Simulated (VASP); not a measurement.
# YSi2Rh2 (P1) in VASP: single point with r2SCAN

Aim: the single point of YSi2Rh2 with r2SCAN.

Program: VASP 6.6.1. These are calculated values, not measurements. Logs are shortened: lines on timing, memory, paths and dates and some standing lists are left out, and cuts for length are marked.

## Step 1: The cell of the first run

The typed cell holds 5 atoms: a = 3.946 Å, b = 3.923 Å, c = 5.585 Å, α = 68.86°, β = 69.26°, γ = 90.04°.

## Step 2: Single point, r2SCAN

File POSCAR:

```
YSi2Rh2
1.0
   -0.0015490000      3.9463220000     -0.0025350000
    3.9234300000     -0.0015490000     -0.0221710000
    1.9882210000      1.9755060000     -4.8312210000
Y Si Rh
1 2 2
Direct
    0.0069910000      0.0125250000      0.9888030000
    0.3638720000      0.3547740000      0.2902260000
    0.6747850000      0.6336530000      0.7587250000
    0.6907400000      0.2278400000      0.5245390000
    0.2529710000      0.7777210000      0.4677300000
```

File INCAR.step1:

```
SYSTEM = YSi2Rh2
ALGO = Normal ; EDIFF = 1E-5
ENCUT = 550 ; GGA = PE
GGA_COMPAT = .False. ; ISMEAR = -5
LASPH = .True. ; LCHARG = .False.
LREAL = .False. ; LWAVE = .True.
NBANDS = 32 ; NELM = 120
PREC = Accurate ; SIGMA = 0.1
```

File INCAR.step2:

```
SYSTEM = YSi2Rh2
ALGO = Normal ; EDIFF = 1E-6
ENCUT = 550 ; GGA_COMPAT = .False.
ISIF = 2 ; ISMEAR = -5
ISTART = 1 ; LASPH = .True.
LCHARG = .False. ; LMIXTAU = .True.
LREAL = .False. ; LWAVE = .False.
METAGGA = R2SCAN ; NBANDS = 32
NELM = 120 ; PREC = Accurate
SIGMA = 0.1
```

File KPOINTS:

```
k-points
0
Gamma
  5 5 4
  0 0 0
```

Potentials or basis: VASP PAW PBE potentials, release 64 (Y_sv, Si, Rh_pv).

On the command line:

```sh
> cat potpaw_PBE.64/Y_sv/POTCAR potpaw_PBE.64/Si/POTCAR potpaw_PBE.64/Rh_pv/POTCAR > POTCAR
> cp INCAR.step1 INCAR
> mpirun -np 1 vasp_std > vasp.out
> cp INCAR.step2 INCAR
> mpirun -np 1 vasp_std > vasp.out
```

OUTCAR:

```text
SYSTEM = YSi2Rh2
   EDIFF = 1E-6
   ENCUT = 550
   ISIF = 2
   ISMEAR = -5
   ISTART = 1
   LASPH = .True.
   LREAL = .False.
   METAGGA = R2SCAN
   NELM = 120
   PREC = Accurate

 ion  position               nearest neighbor table
   1  0.007  0.013  0.989-   3 2.85   4 2.86   3 2.87   5 3.00   5 3.07   2 3.11   4 3.12   2 3.12
                             3 3.13   3 3.14   2 3.15   2 3.17   5 3.18   5 3.19   4 3.23   4 3.27
   2  0.364  0.355  0.290-   4 2.09   5 2.09   5 2.19   4 2.47   3 2.57   1 3.11   1 3.12   1 3.15
                             1 3.17   1 3.37
   3  0.675  0.634  0.759-   5 2.21   4 2.21   4 2.39   2 2.57   5 2.64   1 2.85   1 2.87   1 3.13
                             1 3.14   1 3.72
   4  0.691  0.228  0.525-   2 2.09   3 2.21   3 2.39   2 2.47   5 2.64   5 2.76   5 2.84   1 2.86
                             5 2.95   1 3.12   1 3.23   1 3.27
   5  0.253  0.778  0.468-   2 2.09   2 2.19   3 2.21   3 2.64   4 2.64   4 2.76   4 2.84   4 2.95
                             1 3.00   1 3.07   1 3.18   1 3.19

  LATTYP: Found a triclinic cell.
 ALAT       =     7.8200214374
 B/A-ratio  =     0.5017240656
 C/A-ratio  =     0.5046435166
 COS(alpha) =     0.0007836822
 COS(beta)  =     0.2537049317
 COS(gamma) =     0.7458133403

  Lattice vectors:

 A1 = (  -5.8586390000,   1.9786040000,  -4.7868790000)
 A2 = (  -3.9234300000,   0.0015490000,   0.0221710000)
 A3 = (  -0.0015490000,   3.9463220000,  -0.0025350000)

Analysis of symmetry for initial positions (statically):
=====================================================================
 Subroutine PRICEL returns:
 Original cell was already a primitive cell.

 Routine SETGRP: Setting up the symmetry group for a
 triclinic supercell.

 Subroutine GETGRP returns: Found  1 space group operations
 (whereof  1 operations were pure point group operations)
 out of a pool of  2 trial point group operations.

The static configuration has the point symmetry C_1 .

Analysis of symmetry for dynamics (positions and initial velocities):
=====================================================================
 Subroutine PRICEL returns:
 Original cell was already a primitive cell.

 Routine SETGRP: Setting up the symmetry group for a
 triclinic supercell.

 Subroutine GETGRP returns: Found  1 space group operations
 (whereof  1 operations were pure point group operations)
 out of a pool of  2 trial point group operations.

The dynamic configuration has the point symmetry C_1 .

 Subroutine INISYM returns: Found  1 space group operations
 (whereof  1 operations are pure point group operations),
 and found     1 'primitive' translations

----------------------------------------------------------------------------------------

                                     Primitive cell

  volume of cell :      74.6087

  direct lattice vectors                    reciprocal lattice vectors
    -0.001549000  3.946322000 -0.002535000     0.000687353  0.253467537  0.103926782
     3.923430000 -0.001549000 -0.022171000     0.255473594  0.000167859  0.105205200
     1.988221000  1.975506000 -4.831221000    -0.001172757 -0.000133768 -0.207524342

  length of vectors
     3.946323118  3.923492949  5.585368659     0.273947150  0.276287748  0.207527699

  position of ions in fractional coordinates (direct lattice)
     0.006991000  0.012525000  0.988803000
     0.363872000  0.354774000  0.290226000
     0.674785000  0.633653000  0.758725000
     0.690740000  0.227840000  0.524539000
     0.252971000  0.777721000  0.467730000

  ion indices of the primitive-cell ions
   primitive index   ion index
                 1           1
                 2           2
                 3           3
                 4           4
                 5           5

----------------------------------------------------------------------------------------

 KPOINTS: k-points

Automatic generation of k-mesh.
 Grid dimensions read from file:
 generate k-points for:    5    5    4

 Generating k-lattice:

  Cartesian coordinates                     Fractional coordinates (reciprocal lattice)
     0.000137471  0.050693507  0.020785356     0.200000000  0.000000000 -0.000000000
     0.051094719  0.000033572  0.021041040     0.000000000  0.200000000  0.000000000
    -0.000293189 -0.000033442 -0.051881085     0.000000000 -0.000000000  0.250000000

  Length of vectors
     0.054789430  0.055257550  0.051881925

  Shift w.r.t. Gamma in fractional coordinates (k-lattice)
     0.000000000  0.000000000  0.000000000

 TETIRR: Found    298 inequivalent tetrahedra from      600

 Subroutine IBZKPT returns following result:
 ===========================================

 Found     51 irreducible k-points:

 Following reciprocal coordinates:
            Coordinates               Weight
  0.000000  0.000000  0.000000      1.000000
  0.200000 -0.000000  0.000000      2.000000
  0.400000  0.000000  0.000000      2.000000
  0.000000  0.200000 -0.000000      2.000000
  0.200000  0.200000  0.000000      2.000000
  0.400000  0.200000  0.000000      2.000000
[... 16 lines left out ...]
 -0.200000  0.200000  0.250000      2.000000
  0.000000  0.400000  0.250000      2.000000
 [... further k-points ...]
   k-points           NKPTS =     51   k-points in BZ     NKDIM =     51   number of bands    NBANDS=     32
   number of dos      NEDOS =    301   number of ions     NIONS =      5
   total plane-waves  NPLWV =  43200
   dimension x,y,z NGX =    30 NGY =   30 NGZ =   48
   dimension x,y,z NGXF=    60 NGYF=   60 NGZF=   96
   ions per type =               1   2   2
   NGX,Y,Z   is equivalent  to a cutoff of  12.64, 12.71, 14.29 a.u.
   NGXF,Y,Z  is equivalent  to a cutoff of  25.28, 25.42, 28.57 a.u.
 SYSTEM =  YSi2Rh2
   PREC   = accura    normal or accurate (medium, high low for compatibility)
   ISTART =      1    job   : 0-new  1-cont  2-samecut
   ICHARG =      0    charge: 1-file 2-atom 10-const
   ISPIN  =      1    spin polarized calculation?
   LNONCOLLINEAR =      F non collinear calculations
   LSORBIT =      F    spin-orbit coupling
   LASPH  =      T    aspherical Exc in radial PAW
   ENCUT  =  550.0 eV  40.42 Ry    6.36 a.u.   7.55  7.50 10.68*2*pi/ulx,y,z
   NELM   =    120;   NELMIN=  2; NELMDL=  0     # of ELM steps
   EDIFF  = 0.1E-05   stopping-criterion for ELM
   LREAL  =      F    real-space projection
   EDIFFG = 0.1E-04   stopping-criterion for IOM
   NSW    =      0    number of steps for IOM
   IBRION =     -1    ionic relax: 0-MD 1-quasi-New 2-CG
   NFREE  =      0    steps in history (QN), initial steepest desc. (CG)
   ISIF   =      2    stress and relaxation
   ISYM   =      2    0-nonsym 1-usesym 2-fastsym
   POTIM  = 0.5000    time-step for ionic-motion
   TEBEG  =    0.0;   TEEND  =   0.0 temperature during run
   PSTRESS=    0.0 pullay stress
   NELECT =      49.0000    total number of electrons
   NUPDOWN=      -1.0000    fix difference up-down
   EMIN   =  10.00;   EMAX   =-10.00  energy-range for DOS
   EFERMI =   0.00;   METHOD = LEGACY
   ISMEAR =    -5;   SIGMA  =   0.10  broadening in eV -4-tet -1-fermi 0-gaus
   EFERMI_NEDOS =   21; number of points for ismear=-14 and -15
   IALGO  =     38    algorithm
   IMIX   =      4    mixing-type and parameters
     AMIX     =   0.40;   BMIX     =  1.00
     AMIX_MAG =   1.60;   BMIX_MAG =  1.00
  volume/ion in A,a.u.               =      14.92       100.70
  Fermi-wavevector in a.u.,A,eV,Ry     =   1.423018  2.689114 27.551532  2.024980
  Thomas-Fermi vector in A             =   2.543660
   LORBIT       =      0    0 simple, 1 ext, 2 COOP (PROOUT), +10 PAW based schemes
   METAGGA = R2SCAN    functional components
   LHFCALC =     F    Hartree Fock is set to
   AEXX    =    0.0000 exact exchange contribution
   IVDW    =     0    specifies the selected vdW correction
   LEPSILON=     F    determine dielectric tensor
   LRPA    =     F    only Hartree local field effects (RPA)
 non-spin polarized calculation
 Fermi weights with tetrahedron method with Bloechl corrections
  energy-cutoff  :      550.00
  volume of cell :       74.61
 maximum number of plane-waves:      2203
 NGX is ok and might be reduce to    30
   NGX = 15   NGY = 15   NGZ = 21

 number of electron      48.9999996 magnetization

 Free energy of the ion-electron system (eV)
  ---------------------------------------------------
  ext. energy  EPLUGINS =         0.00000000
  ---------------------------------------------------
  free energy    TOTEN  =       -89.92841698 eV

  energy without entropy =      -89.92841698  energy(sigma->0) =      -89.92841698

 E-fermi :   9.9892     XC(G=0): -13.1531

 val. band max:       10.2740233715   @ k =  -0.4000   0.0000   0.2500
 cond. band min:       9.5886265299   @ k =   0.0000   0.0000   0.0000
 fundamental gap:     -0.6853968416
 Fermi energy:         9.9892444209

 k-point     1 :       0.0000    0.0000    0.0000
  band No.  band energies     occupation
      1     -38.9563      2.00000
      2     -38.8541      2.00000
      3     -38.5888      2.00000
      4     -38.5654      2.00000
      5     -38.4309      2.00000
      6     -38.3255      2.00000
[... 24 lines left out ...]
     31      15.7446      0.00000
     32      15.9082      0.00000

 k-point     2 :       0.2000   -0.0000    0.0000
  band No.  band energies     occupation
      1     -38.9410      2.00000
      2     -38.8362      2.00000
      3     -38.6073      2.00000
      4     -38.5793      2.00000
      5     -38.4252      2.00000
      6     -38.3379      2.00000
[... 24 lines left out ...]
     31      15.6004      0.00000
     32      15.6530      0.00000
[... 733 lines left out ...]
     31      15.2275      0.00000
     32      15.7362      0.00000

 k-point    24 :       0.0000    0.4000    0.2500
  band No.  band energies     occupation
      1     -38.9338      2.00000
      2     -38.7715      2.00000
      3     -38.6630      2.00000
      4     -38.6036      2.00000
      5     -38.4084      2.00000
      6     -38.3584      2.00000
[... 24 lines left out ...]
     31      15.8048      0.00000
     32      16.1976      0.00000

 [... further k-points ...]

------------------------ aborting loop because EDIFF is reached ----------------------------------------

  FORCE on cell =-STRESS in cart. coord.  units (eV):
  Direction    XX          YY          ZZ          XY          YZ          ZX
  --------------------------------------------------------------------------------------
  -------------------------------------------------------------------------------------
  Total       17.7408206     13.5032879     12.5756207      0.0179629     -1.7630900      2.8690802
  in kB      380.9736793    289.9751585    270.0540512      0.3857421    -37.8613204     61.6118079
  external PRESSURE =     313.6676297 kB  Pullay stress =       0.0000000 kB

 VOLUME and BASIS-vectors are now :
 -----------------------------------------------------------------------------
  energy-cutoff  :      550.00
  volume of cell :       74.61
      direct lattice vectors                 reciprocal lattice vectors
    -0.001549000  3.946322000 -0.002535000     0.000687353  0.253467537  0.103926782
     3.923430000 -0.001549000 -0.022171000     0.255473594  0.000167859  0.105205200
     1.988221000  1.975506000 -4.831221000    -0.001172757 -0.000133768 -0.207524342

 POSITION                                       TOTAL-FORCE (eV/Angst)
 -----------------------------------------------------------------------------------
      2.01509      1.98096     -4.77742        -0.009213      0.446253     -1.015182
      1.96840      2.00875     -1.41093         1.609308     -2.878897      5.753606
      3.99356      4.16080     -3.68133        -1.347041     -2.517434     -1.986827
      1.93574      3.76176     -2.54097         2.098740      4.915240     -0.314393
      3.98089      1.92110     -2.27759        -2.351795      0.034839     -2.437204
 -----------------------------------------------------------------------------------
    total drift:                                0.000673     -0.000318      0.000053

  FREE ENERGIE OF THE ION-ELECTRON SYSTEM (eV)
  ---------------------------------------------------
  free  energy   TOTEN  =       -89.9284169838 eV

  energy  without entropy=      -89.9284169838  energy(sigma->0) =      -89.92841698
```

Wall time 8.7 min (1 thread of Intel Xeon (Emerald Rapids), shared host); peak memory 0.31 GiB.

Results:

| Item | Value |
| --- | --- |
| Free energy | -89.9284 eV |
| Pressure | 31.4 GPa |
| Largest force | 6.632 eV/Å |
| Band gap on the k mesh | zero (an odd number of electrons rules out a gap without spin polarisation) |

Forces on the atoms (eV/Å):
```
Y   -0.009  0.446 -1.015
Si   1.609 -2.879  5.754
Si  -1.347 -2.517 -1.987
Rh   2.099  4.915 -0.314
Rh  -2.352  0.035 -2.437
```

Caveat: the stress differs along the axes, from 27 to 38 GPa; the PAW data sets were made with another functional, which shifts forces and pressure a little; tetrahedron occupations give inexact forces and stress in metals.
